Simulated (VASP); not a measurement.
# Ga8Cu3Pb9Au4 in VASP: a series of runs

Runs on Ga8Cu3Pb9Au4. Level: PBE. Tasks: single point.

Everything below comes from runs of VASP 6.6.1. Logs are shortened: lines on timing, memory, paths and dates and some standing lists are left out, and cuts for length are marked.

**1. The cell of the first run**

The cell holds a disordered packing, 24 atoms: a = 7.859 Å, b = 8.445 Å, c = 8.435 Å, α = 89.28°, β = 87.49°, γ = 88.36°.

**2. Single point, PBE**

The input, INCAR:

```
  PREC = Accurate
  ENCUT = 520
  EDIFF = 1E-6
  ISMEAR = -1
  SIGMA = 0.05
  LREAL = Auto
  LASPH = T
  NELM = 80
  ALGO = Normal
  ISIF = 2
  LWAVE = F
  LCHARG = F
  GGA = PE
  ISYM = 0
  NBANDS = 172
```

The input, KPOINTS:

```
Automatic mesh
0
Gamma
  1 1 1
  0.25 0.25 0.25
```

The input, POSCAR:

```
Ga8Cu3Pb9Au4
1.0
    7.8560030000      0.1156360000      0.1779950000
    0.1156360000      8.4436140000      0.0520540000
    0.1779950000      0.0520540000      8.4325890000
Pb Ga Au Cu
9 8 4 3
Direct
    0.3186872604      0.8185980440      0.5080565362
    0.2189626196      0.6657788048      0.1669766306
    0.8179556931      0.8773485736      0.2400041641
    0.2066528670      0.1089894049      0.7070162543
    0.5306962208      0.4693970191      0.0234596675
    0.6368288073      0.5859514524      0.6314553620
    0.6684164180      0.2723725028      0.3186637154
    0.5232696444      0.2319183051      0.7715553722
    0.0170535789      0.6356323427      0.5127337929
    0.9487009456      0.0597011900      0.4862491566
    0.9579858130      0.2392886567      0.0590982655
    0.1385947204      0.3288059630      0.3017986726
    0.1875288042      0.0008378212      0.2330979488
    0.6933786856      0.9322009166      0.6007751919
    0.8886563321      0.2763708760      0.7261370626
    0.8506550390      0.9502590107      0.9227411503
    0.8524354053      0.5509538793      0.1755655833
    0.0036208619      0.5262068263      0.8375911994
    0.5523912387      0.6802709176      0.3199301305
    0.5288247828      0.8835465181      0.8759186179
    0.3232732012      0.6392028971      0.8107244310
    0.4965800635      0.0103028621      0.2680308416
    0.2075184851      0.9104525561      0.9673309170
    0.3439535029      0.2056164174      0.0700221295
```

Potentials or basis: VASP PAW PBE potentials, release 64 (Pb_d, Ga_d, Au, Cu).

On the command line:

```
$ cat potpaw_PBE.64/Pb_d/POTCAR potpaw_PBE.64/Ga_d/POTCAR potpaw_PBE.64/Au/POTCAR potpaw_PBE.64/Cu/POTCAR > POTCAR
$ mpirun -np 1 vasp_std > vasp.out
```

OUTCAR:

```text
PREC = Accurate
   ENCUT = 520
   EDIFF = 1E-6
   ISMEAR = -1
   LREAL = Auto
   LASPH = T
   NELM = 80
   ISIF = 2
   GGA = PE
   ISYM = 0

 ion  position               nearest neighbor table
   1  0.319  0.819  0.508-  19 2.63   9 2.86  22 2.91  21 2.95  13 2.97   4 3.08  14 3.25   2 3.30
                             6 3.33  10 3.51  20 3.63
   2  0.219  0.666  0.167-  23 2.65  13 2.89  19 2.98  17 3.06  21 3.09  12 3.12   5 3.13   9 3.27
                             1 3.30  18 3.55   3 3.61  20 3.87
   3  0.818  0.877  0.240-  22 2.74  16 2.74  19 2.76  17 2.82  10 2.85  13 3.11  14 3.19   9 3.45
                             7 3.57   2 3.61
   4  0.207  0.109  0.707-  23 2.75   8 2.80  15 2.84  10 2.85   1 3.08  24 3.41  20 3.47
   5  0.531  0.469  0.023-  24 2.72  21 2.83   8 2.94  17 2.99  19 3.10   2 3.13   7 3.19   6 3.51
                            20 3.70
   6  0.637  0.586  0.631-  19 2.84  21 2.86  14 2.98   9 3.15   1 3.33   8 3.33  20 3.34  15 3.34
                            18 3.45   5 3.51   7 3.76
   7  0.668  0.272  0.319-  22 2.67  17 3.01  11 3.10  10 3.17   5 3.19  24 3.43  19 3.54   3 3.57
                             6 3.76   8 3.95
   8  0.523  0.232  0.772-   4 2.80  24 2.84  15 2.91   5 2.94  20 3.06  14 3.16   6 3.33  21 3.75
                             7 3.95
   9  0.017  0.636  0.513-   1 2.86  18 2.88   6 3.15  12 3.26   2 3.27  17 3.27   3 3.45  21 3.56

  10  0.949  0.060  0.486-  14 2.46  15 2.76  13 2.82   3 2.85   4 2.85   7 3.17   1 3.51
  11  0.958  0.239  0.059-  12 2.67  16 2.87  15 2.90  17 2.91  18 3.06   7 3.10
  12  0.139  0.329  0.302-  11 2.67  24 2.68  13 2.85   2 3.12   9 3.26
  13  0.188  0.001  0.233-  23 2.37  22 2.46  24 2.51  10 2.82  12 2.85   2 2.89   1 2.97   3 3.11

  14  0.693  0.932  0.601-  10 2.46  20 2.64   6 2.98   8 3.16   3 3.19   1 3.25
  15  0.889  0.276  0.726-  18 2.53  10 2.76   4 2.84  11 2.90   8 2.91   6 3.34
  16  0.851  0.950  0.923-  20 2.65   3 2.74  23 2.86  11 2.87
  17  0.852  0.551  0.176-  19 2.81   3 2.82  11 2.91   5 2.99   7 3.01  18 3.05   2 3.06   9 3.27

  18  0.004  0.526  0.838-  15 2.53  21 2.71   9 2.88  17 3.05  11 3.06   6 3.45   2 3.55
  19  0.552  0.680  0.320-   1 2.63   3 2.76  17 2.81   6 2.84  22 2.84   2 2.98   5 3.10   7 3.54

  20  0.529  0.884  0.876-  23 2.61  14 2.64  16 2.65  21 2.73   8 3.06   6 3.34   4 3.47   1 3.63
                             5 3.70   2 3.87
  21  0.323  0.639  0.811-  18 2.71  20 2.73  23 2.77   5 2.83   6 2.86   1 2.95   2 3.09   9 3.56
                             8 3.75
  22  0.497  0.010  0.268-  13 2.46  24 2.63   7 2.67   3 2.74  19 2.84   1 2.91
  23  0.208  0.910  0.967-  13 2.37  20 2.61   2 2.65   4 2.75  21 2.77  16 2.86
  24  0.344  0.206  0.070-  13 2.51  22 2.63  12 2.68   5 2.72   8 2.84   4 3.41   7 3.43

IMPORTANT INFORMATION: All symmetrisations will be switched off!
NOSYMM: (Re-)initialisation of all symmetry stuff for point group C_1.

----------------------------------------------------------------------------------------

                                     Primitive cell

  volume of cell :     558.9600

  direct lattice vectors                    reciprocal lattice vectors
     7.856003000  0.115636000  0.177995000     0.127377304 -0.001727933 -0.002678012
     0.115636000  8.443614000  0.052054000    -0.001727933  0.118460647 -0.000694779
     0.177995000  0.052054000  8.432589000    -0.002678012 -0.000694779  0.118648358

  length of vectors
     7.858869960  8.444566222  8.434627975     0.127417170  0.118475286  0.118680611

  position of ions in fractional coordinates (direct lattice)
     0.318687260  0.818598044  0.508056536
     0.218962620  0.665778805  0.166976631
     0.817955693  0.877348574  0.240004164
     0.206652867  0.108989405  0.707016254
     0.530696221  0.469397019  0.023459667
     0.636828807  0.585951452  0.631455362
[... 16 lines left out ...]
     0.207518485  0.910452556  0.967330917
     0.343953503  0.205616417  0.070022130

  ion indices of the primitive-cell ions
   primitive index   ion index
                 1           1
                 2           2
                 3           3
                 4           4
                 5           5
                 6           6
[... 16 lines left out ...]
                23          23
                24          24

----------------------------------------------------------------------------------------

 KPOINTS: Automatic mesh

Automatic generation of k-mesh.
 Grid dimensions read from file:
 generate k-points for:    1    1    1

 Generating k-lattice:

  Cartesian coordinates                     Fractional coordinates (reciprocal lattice)
     0.127377304 -0.001727933 -0.002678012     1.000000000 -0.000000000  0.000000000
    -0.001727933  0.118460647 -0.000694779    -0.000000000  1.000000000 -0.000000000
    -0.002678012 -0.000694779  0.118648358     0.000000000  0.000000000  1.000000000

  Length of vectors
     0.127417170  0.118475286  0.118680611

  Shift w.r.t. Gamma in fractional coordinates (k-lattice)
     0.250000000  0.250000000  0.250000000

 Subroutine IBZKPT returns following result:
 ===========================================

 Found      1 irreducible k-points:

 Following reciprocal coordinates:
            Coordinates               Weight
  0.250000  0.250000  0.250000      2.000000
   k-points           NKPTS =      1   k-points in BZ     NKDIM =      1   number of bands    NBANDS=    172
   number of dos      NEDOS =    301   number of ions     NIONS =     24
   total plane-waves  NPLWV = 245760
   dimension x,y,z NGX =    60 NGY =   64 NGZ =   64
   dimension x,y,z NGXF=   120 NGYF=  128 NGZF=  128
   ions per type =               9   8   4   3
   NGX,Y,Z   is equivalent  to a cutoff of  12.69, 12.60, 12.61 a.u.
   NGXF,Y,Z  is equivalent  to a cutoff of  25.38, 25.20, 25.23 a.u.
 SYSTEM =  unknown system
   PREC   = accura    normal or accurate (medium, high low for compatibility)
   ISTART =      0    job   : 0-new  1-cont  2-samecut
   ICHARG =      2    charge: 1-file 2-atom 10-const
   ISPIN  =      1    spin polarized calculation?
   LNONCOLLINEAR =      F non collinear calculations
   LSORBIT =      F    spin-orbit coupling
   LASPH  =      T    aspherical Exc in radial PAW
   ENCUT  =  520.0 eV  38.22 Ry    6.18 a.u.  14.61 15.70 15.68*2*pi/ulx,y,z
   NELM   =     80;   NELMIN=  2; NELMDL= -5     # of ELM steps
   EDIFF  = 0.1E-05   stopping-criterion for ELM
   LREAL  =      T    real-space projection
   EDIFFG = 0.1E-04   stopping-criterion for IOM
   NSW    =      0    number of steps for IOM
   IBRION =     -1    ionic relax: 0-MD 1-quasi-New 2-CG
   NFREE  =      0    steps in history (QN), initial steepest desc. (CG)
   ISIF   =      2    stress and relaxation
   ISYM   =      0    0-nonsym 1-usesym 2-fastsym
   POTIM  = 0.5000    time-step for ionic-motion
   TEBEG  =    0.0;   TEEND  =   0.0 temperature during run
   PSTRESS=    0.0 pullay stress
   NELECT =     307.0000    total number of electrons
   NUPDOWN=      -1.0000    fix difference up-down
   EMIN   =  10.00;   EMAX   =-10.00  energy-range for DOS
   EFERMI =   0.00;   METHOD = LEGACY
   ISMEAR =    -1;   SIGMA  =   0.05  broadening in eV -4-tet -1-fermi 0-gaus
   EFERMI_NEDOS =   21; number of points for ismear=-14 and -15
   IALGO  =     38    algorithm
   IMIX   =      4    mixing-type and parameters
     AMIX     =   0.40;   BMIX     =  1.00
     AMIX_MAG =   1.60;   BMIX_MAG =  1.00
  volume/ion in A,a.u.               =      23.29       157.17
  Fermi-wavevector in a.u.,A,eV,Ry     =   1.340687  2.533531 24.455676  1.797441
  Thomas-Fermi vector in A             =   2.468980
   LORBIT       =      0    0 simple, 1 ext, 2 COOP (PROOUT), +10 PAW based schemes
   GGA     = PE    functional components
   LHFCALC =     F    Hartree Fock is set to
   AEXX    =    0.0000 exact exchange contribution
   IVDW    =     0    specifies the selected vdW correction
   LEPSILON=     F    determine dielectric tensor
   LRPA    =     F    only Hartree local field effects (RPA)
 non-spin polarized calculation
  energy-cutoff  :      520.00
  volume of cell :      558.96
 maximum number of plane-waves:     15024
 NGX is ok and might be reduce to    60
   NGX = 29   NGY = 31   NGZ = 31

 number of electron     307.0000006 magnetization

 Free energy of the ion-electron system (eV)
  ---------------------------------------------------
  ext. energy  EPLUGINS =         0.00000000
  ---------------------------------------------------
  free energy    TOTEN  =       -74.14984892 eV

  energy without entropy =      -74.06269646  energy(sigma->0) =      -74.10627269

 E-fermi :   6.3083     XC(G=0): -10.5112

 val. band max:        5.9907583136   @ k =   0.2500   0.2500   0.2500
 cond. band min:       6.3152794625   @ k =   0.2500   0.2500   0.2500
 fundamental gap:      0.3245211489
 Fermi energy:         6.3083312115

 k-point     1 :       0.2500    0.2500    0.2500
  band No.  band energies     occupation
      1     -11.1929      2.00000
      2     -11.0573      2.00000
      3     -11.0069      2.00000
      4     -10.9834      2.00000
      5     -10.9352      2.00000
      6     -10.9023      2.00000
[... 157 lines left out ...]
    164       8.4011      0.00000
    165       8.5215      0.00000
 [bands above 165 left out]

------------------------ aborting loop because EDIFF is reached ----------------------------------------

  FORCE on cell =-STRESS in cart. coord.  units (eV):
  Direction    XX          YY          ZZ          XY          YZ          ZX
  --------------------------------------------------------------------------------------
  -------------------------------------------------------------------------------------
  Total       24.2048786     15.8757894     16.2894602      8.0148941      7.9486154      2.5771636
  in kB       69.3797559     45.5056360     46.6913630     22.9735255     22.7835473      7.3870639
  external PRESSURE =      53.8589183 kB  Pullay stress =       0.0000000 kB

 VOLUME and BASIS-vectors are now :
 -----------------------------------------------------------------------------
  energy-cutoff  :      520.00
  volume of cell :      558.96
      direct lattice vectors                 reciprocal lattice vectors
     7.856003000  0.115636000  0.177995000     0.127377304 -0.001727933 -0.002678012
     0.115636000  8.443614000  0.052054000    -0.001727933  0.118460647 -0.000694779
     0.177995000  0.052054000  8.432589000    -0.002678012 -0.000694779  0.118648358

 POSITION                                       TOTAL-FORCE (eV/Angst)
 -----------------------------------------------------------------------------------
      2.68870      6.97522      4.38357        -0.068715      1.387552      1.137199
      1.82688      5.65559      1.48168        -0.395254     -0.868897     -0.561806
      6.57003      7.51507      2.21512         0.222431      0.438609     -0.154315
      1.76191      0.98096      6.00443        -0.401639     -0.314443     -0.011339
      4.22761      4.02600      0.31672         0.608286      0.065750      0.499161
      5.18308      5.05406      5.46866         0.367053     -0.648170      0.443745
[... 16 lines left out ...]
      1.90773      7.76186      8.24143        -0.439347      0.312667     -0.714424
      2.73834      1.77956      0.66239        -0.206010     -0.381081      0.407112
 -----------------------------------------------------------------------------------
    total drift:                               -0.015059      0.001462     -0.005545

  FREE ENERGIE OF THE ION-ELECTRON SYSTEM (eV)
  ---------------------------------------------------
  free  energy   TOTEN  =       -74.1498489241 eV

  energy  without entropy=      -74.0626964582  energy(sigma->0) =      -74.10627269
```

It took 4.9 min on 1 thread of Intel Xeon 8259CL, shared host; peak memory 0.58 GiB.

What came out:

| Quantity | Value |
| --- | --- |
| Free energy | -74.1498 eV |
| Pressure | 5.4 GPa |
| Largest force | 1.795 eV/Å |
| Band gap on the k mesh | zero (an odd number of electrons rules out a gap without spin polarisation) |

Forces on the atoms (eV/Å):
```
Pb  -0.069  1.388  1.137
Pb  -0.395 -0.869 -0.562
Pb   0.222  0.439 -0.154
Pb  -0.402 -0.314 -0.011
Pb   0.608  0.066  0.499
Pb   0.367 -0.648  0.444
Pb  -0.365 -0.017  0.889
Pb   1.021 -0.298 -0.544
Pb  -1.035 -0.356  0.020
Ga   0.534  0.276 -0.285
Ga  -0.086 -0.200 -0.559
Ga   0.281  0.122  0.101
Ga   0.126  0.777  0.225
Ga  -0.302 -0.136  0.553
Ga  -0.530  0.008 -0.140
Ga   0.281  0.179 -0.865
Ga   0.008 -0.593 -0.447
Au  -0.209  0.121  0.897
Au   0.692 -0.847 -1.041
Au   0.642  0.540  0.362
Au  -0.423  0.403  0.036
Cu  -0.322  0.031 -0.247
Cu  -0.439  0.313 -0.714
Cu  -0.206 -0.381  0.407
```

Stress tensor (GPa, compression positive):
```
6.94 2.30 0.74
2.30 4.55 2.28
0.74 2.28 4.67
```

Caveat: the k points lie up to 0.80 Å⁻¹ apart, too coarse for converged energies and pressures of a metal; the atoms stand as in a frame of molecular dynamics; spin-orbit coupling is left out, which moves the levels of the heavy elements.

(Continued in part 2 of 2.)
